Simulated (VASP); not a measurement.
Given:

```
CELL_PARAMETERS angstrom
      0.00000     3.17462     3.17462
      3.17462     0.00000     3.17462
      3.17462     3.17462     0.00000
ATOMIC_POSITIONS crystal
  Mg 0.25000 0.25000 0.25000
  Mg 0.75000 0.75000 0.75000
  Ge 0.00000 0.00000 0.00000
```

Computed with MS2 meta-GGA, VASP's PBE PAW potentials (set 64) (plane waves; VASP 6.6.1). Settings: 520 eV cut-off, 8×8×8 Γ-centred mesh, first-order Methfessel-Paxton smearing of 0.10 eV, potentials Mg Ge_d.

Q: Estimate the energy per atom (σ→0), band gap (on the k-mesh) with the smallest direct gap where there is one.

A: 
| Quantity | Result |
|---|---|
| band gap (on the k-mesh) | 0.26 eV |
| smallest direct gap (on the k-mesh) | 1.52 eV |
| energy per atom (σ→0) | -5.570 eV/atom |

Total energies compare only between runs with the same potentials, cut-off and functional.

The compound is Mg2Ge in the antifluorite structure. It was relaxed first. The start is the result of an earlier pass.
